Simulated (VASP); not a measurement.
Computed with PBE GGA, VASP's PBE PAW potentials (set 64) (plane waves; VASP 6.6.1).

A VASP calculation is set up with these files.

File KPOINTS:
```
K-points
0
gamma
6 6 6
```

INCAR:
```
SYSTEM = Mg2Sn
PREC = Accurate
ENCUT = 400
EDIFF = 1E-6
NELM = 100
ALGO = Normal
LREAL = .FALSE.
LASPH = .TRUE.
ISMEAR = 0
SIGMA = 0.05
GGA = PE
LMAXMIX = 4
LWAVE = .FALSE.
LCHARG = .FALSE.
ISIF = 2
```

POSCAR:
```
Mg2Sn
1
    0.0000000000     3.3800000000     3.3800000000
    3.3800000000     0.0000000000     3.3800000000
    3.3800000000     3.3800000000     0.0000000000
Mg Sn
2 1
Direct
  0.2500000000   0.2500000000   0.2500000000
  0.7500000000   0.7500000000   0.7500000000
  0.0000000000   0.0000000000   0.0000000000
```

POTCAR, in this order: Mg Sn_d (PBE.64 set). Program: vasp_std.

Unless said otherwise, spin-orbit coupling is left out, though it shifts the bands of the heavy elements here.

What does the run give for the energy per atom (σ→0), band gap (on the k-mesh)?

```yaml
energy per atom (σ→0): -2.467 eV/atom
band gap (on the k-mesh): none (metal, semimetal or under 0.01 eV)
```

OSZICAR:
```
...
DAV:   6    -0.746191948064E+01    0.23898E+00   -0.27023E-01   501   0.236E+00    0.184E+00
DAV:   7    -0.740041305687E+01    0.61506E-01   -0.21781E-01   486   0.317E+00    0.472E-01
DAV:   8    -0.740177948901E+01   -0.13664E-02   -0.16510E-02   486   0.169E+00    0.176E-01
DAV:   9    -0.740205653287E+01   -0.27704E-03   -0.15922E-03   516   0.479E-01    0.396E-02
DAV:  10    -0.740203584714E+01    0.20686E-04   -0.13949E-04   464   0.756E-02    0.155E-02
DAV:  11    -0.740204943187E+01   -0.13585E-04   -0.60679E-05   484   0.728E-02    0.105E-02
DAV:  12    -0.740204999106E+01   -0.55919E-06   -0.28002E-06   495   0.212E-02
   1 F= -.74020500E+01 E0= -.74020211E+01  d E =-.578619E-04
```

The compound is Mg2Sn in the antifluorite structure. The cell was not relaxed at this level.
